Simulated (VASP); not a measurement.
Method: vdW-DF2, VASP's PBE PAW potentials (set 64) (plane waves; VASP).

The input files of a VASP run:

File KPOINTS:
```
Automatic mesh
0
Gamma
7 7 4
0 0 0
```

File POSCAR:
```
ZrSe2
1.0
  1.9431440850  -3.3656245350   0.0000000000
  1.9431440850   3.3656245350   0.0000000000
  0.0000000000   0.0000000000   6.3610103475
Zr Se
1 2
direct
  0.0000000000   0.0000000000   0.0000000000
  0.3333330000   0.6666670000   0.2467142228
  0.6666670000   0.3333330000   0.7532857772
```

**INCAR**
```
AGGAC = 0.0
ALGO = Normal
EDIFF = 1E-7
EDIFFG = -0.01
ENCUT = 520
GGA = ML
IBRION = 2
ISIF = 4
ISMEAR = 0
LASPH = .TRUE.
LCHARG = .FALSE.
LMAXMIX = 4
LREAL = .FALSE.
LUSE_VDW = .TRUE.
LWAVE = .FALSE.
NELM = 100
NSW = 30
PREC = Accurate
SIGMA = 0.05
SYSTEM = ZrSe2
ZAB_VDW = -1.8867
```

POTCAR, in this order: Zr_sv Se (PBE.64 set). Program: vasp_std.

The resulting files:

### OSZICAR
```
       N       E                     dE             d eps       ncg     rms          rms(c)
DAV:   1     0.181694417021E+03    0.18169E+03   -0.11651E+04   896   0.135E+03
DAV:   2    -0.433014125863E+01   -0.18602E+03   -0.18441E+03  1184   0.301E+02
DAV:   3    -0.144649958006E+02   -0.10135E+02   -0.10120E+02  1608   0.662E+01
DAV:   4    -0.147590519538E+02   -0.29406E+00   -0.29402E+00  1184   0.896E+00
DAV:   5    -0.147628483616E+02   -0.37964E-02   -0.37962E-02  1416   0.100E+00    0.118E+01
DAV:   6    -0.125431697233E+02    0.22197E+01   -0.11961E+01  1008   0.164E+01    0.448E+00
DAV:   7    -0.125424773006E+02    0.69242E-03   -0.57747E-01  1216   0.474E+00    0.240E+00
DAV:   8    -0.125566868339E+02   -0.14210E-01   -0.10463E-01  1176   0.224E+00    0.559E-01
DAV:   9    -0.125612479124E+02   -0.45611E-02   -0.10970E-02  1232   0.837E-01    0.231E-01
DAV:  10    -0.125620198469E+02   -0.77193E-03   -0.14537E-03  1184   0.359E-01    0.749E-02
DAV:  11    -0.125620464522E+02   -0.26605E-04   -0.12998E-04  1288   0.843E-02    0.239E-02
DAV:  12    -0.125620543251E+02   -0.78729E-05   -0.28395E-05  1128   0.497E-02    0.105E-02
DAV:  13    -0.125620550312E+02   -0.70607E-06   -0.32893E-06  1336   0.176E-02    0.344E-03
DAV:  14    -0.125620552939E+02   -0.26275E-06   -0.22887E-07  1032   0.446E-03    0.916E-04
DAV:  15    -0.125620553900E+02   -0.96051E-07   -0.46914E-08   800   0.212E-03
   1 F= -.12562055E+02 E0= -.12562055E+02  d E =-.125621E+02
       N       E                     dE             d eps       ncg     rms          rms(c)
DAV:   1    -0.125673566115E+02   -0.53013E-02   -0.40554E-01   896   0.307E+00    0.281E-01
DAV:   2    -0.125688012340E+02   -0.14446E-02   -0.16746E-02  1016   0.632E-01    0.112E-01
DAV:   3    -0.125687519018E+02    0.49332E-04   -0.23865E-04  1240   0.952E-02    0.774E-02
DAV:   4    -0.125687357173E+02    0.16184E-04   -0.11343E-04  1080   0.599E-02    0.135E-02
DAV:   5    -0.125687353788E+02    0.33850E-06   -0.12595E-05  1144   0.204E-02    0.700E-03
DAV:   6    -0.125687349377E+02    0.44112E-06   -0.12209E-06  1128   0.701E-03    0.411E-03
DAV:   7    -0.125687348251E+02    0.11256E-06   -0.30995E-07  1000   0.352E-03    0.118E-03
DAV:   8    -0.125687348988E+02   -0.73655E-07   -0.22016E-08   480   0.115E-03
   2 F= -.12568735E+02 E0= -.12568735E+02  d E =-.667951E-02
       N       E                     dE             d eps       ncg     rms          rms(c)
DAV:   1    -0.125693178194E+02   -0.58299E-03   -0.56888E-01   896   0.363E+00    0.329E-01
DAV:   2    -0.125713557805E+02   -0.20380E-02   -0.23581E-02   984   0.750E-01    0.130E-01
DAV:   3    -0.125712929537E+02    0.62827E-04   -0.36120E-04  1264   0.115E-01    0.901E-02
DAV:   4    -0.125712702887E+02    0.22665E-04   -0.16083E-04  1040   0.719E-02    0.156E-02
DAV:   5    -0.125712699604E+02    0.32834E-06   -0.18683E-05  1144   0.246E-02    0.814E-03
DAV:   6    -0.125712693708E+02    0.58960E-06   -0.19677E-06  1104   0.885E-03    0.481E-03
DAV:   7    -0.125712692357E+02    0.13507E-06   -0.43578E-07  1032   0.425E-03    0.138E-03
DAV:   8    -0.125712693234E+02   -0.87687E-07   -0.27361E-08   472   0.133E-03
   3 F= -.12571269E+02 E0= -.12571269E+02  d E =-.921393E-02
       N       E                     dE             d eps       ncg     rms          rms(c)
DAV:   1    -0.125712729303E+02   -0.36945E-05   -0.19652E-03   896   0.213E-01    0.200E-02
DAV:   2    -0.125712804383E+02   -0.75081E-05   -0.81842E-05   992   0.441E-02    0.754E-03
DAV:   3    -0.125712804182E+02    0.20164E-07   -0.12072E-06  1288   0.668E-03    0.525E-03
DAV:   4    -0.125712806072E+02   -0.18901E-06   -0.59579E-07   992   0.434E-03    0.769E-04
DAV:   5    -0.125712806310E+02   -0.23814E-07   -0.64678E-08   480   0.151E-03
   4 F= -.12571281E+02 E0= -.12571281E+02  d E =-.922524E-02
       N       E                     dE             d eps       ncg     rms          rms(c)
DAV:   1    -0.125753008623E+02   -0.40203E-02   -0.20327E-01   896   0.347E+00    0.305E-01
DAV:   2    -0.125728406751E+02    0.24602E-02   -0.12432E-02  1008   0.683E-01    0.154E-01
DAV:   3    -0.125723903581E+02    0.45032E-03   -0.10336E-03  1208   0.210E-01    0.681E-02
DAV:   4    -0.125722847241E+02    0.10563E-03   -0.30870E-04  1256   0.124E-01    0.202E-02
DAV:   5    -0.125722819018E+02    0.28223E-05   -0.42825E-05  1056   0.423E-02    0.893E-03
DAV:   6    -0.125722809431E+02    0.95869E-06   -0.46512E-06  1200   0.122E-02    0.453E-03
DAV:   7    -0.125722809602E+02   -0.17078E-07   -0.13315E-06  1112   0.678E-03    0.142E-03
DAV:   8    -0.125722809902E+02   -0.30007E-07   -0.92521E-08   520   0.236E-03
   5 F= -.12572281E+02 E0= -.12572281E+02  d E =-.100036E-02
       N       E                     dE             d eps       ncg     rms          rms(c)
DAV:   1    -0.125747314068E+02   -0.24504E-02   -0.14775E-01   896   0.296E+00    0.260E-01
DAV:   2    -0.125729554538E+02    0.17760E-02   -0.89638E-03  1008   0.578E-01    0.131E-01
DAV:   3    -0.125726285796E+02    0.32687E-03   -0.74997E-04  1208   0.178E-01    0.579E-02
DAV:   4    -0.125725528247E+02    0.75755E-04   -0.22191E-04  1240   0.105E-01    0.171E-02
DAV:   5    -0.125725508526E+02    0.19721E-05   -0.30993E-05  1072   0.359E-02    0.759E-03
DAV:   6    -0.125725501535E+02    0.69911E-06   -0.33512E-06  1200   0.103E-02    0.387E-03
DAV:   7    -0.125725501670E+02   -0.13470E-07   -0.95327E-07  1096   0.576E-03
   6 F= -.12572550E+02 E0= -.12572550E+02  d E =-.126954E-02
```

OUTCAR:
```
------------------------ aborting loop because EDIFF is reached ----------------------------------------
  FORCE on cell =-STRESS in cart. coord.  units (eV):
  Direction    XX          YY          ZZ          XY          YZ          ZX
  --------------------------------------------------------------------------------------
  Total        0.4076830      0.4076831      0.4091675      0.0000000      0.0000000      0.0000000
  in kB        7.8506650      7.8506663      7.8792512      0.0000000      0.0000000      0.0000000
  external PRESSURE =       7.8601941 kB  Pullay stress =       0.0000000 kB
  volume of cell :       83.20
      direct lattice vectors                 reciprocal lattice vectors
     1.951031368 -3.379285745 -0.000000000     0.256274711 -0.147960261  0.000000000
     1.951031368  3.379285745  0.000000000     0.256274711  0.147960261  0.000000000
     0.000000000  0.000000000  6.309683915     0.000000000 -0.000000000  0.158486544
  FREE ENERGIE OF THE ION-ELECTRON SYSTEM (eV)
  ---------------------------------------------------
  free  energy   TOTEN  =       -12.5725501670 eV

  energy  without entropy=      -12.5725501670  energy(sigma->0) =      -12.57255017

 reached required accuracy - stopping structural energy minimisation
```
(Selected blocks of OUTCAR.)

**CONTCAR**
```
ZrSe2
   1.00000000000000
     1.9510313680958038   -3.3792857448234970   -0.0000000000000000
     1.9510313680958038    3.3792857448234970    0.0000000000000000
     0.0000000000000000    0.0000000000000000    6.3096839154651772
  Zr              Se
     1     2
Direct
     0.0000000000000000    0.0000000000000000    0.0000000000000000
     0.3333330000000032    0.6666669999999968    0.2522035247045767
     0.6666669999999968    0.3333330000000032    0.7477964752954233
```

The compound is ZrSe2 in the 1T layered structure. This cell is one point of a volume scan, at 0.97 of the reference volume. Symmetry was kept, so distortions that lower it aren't found.
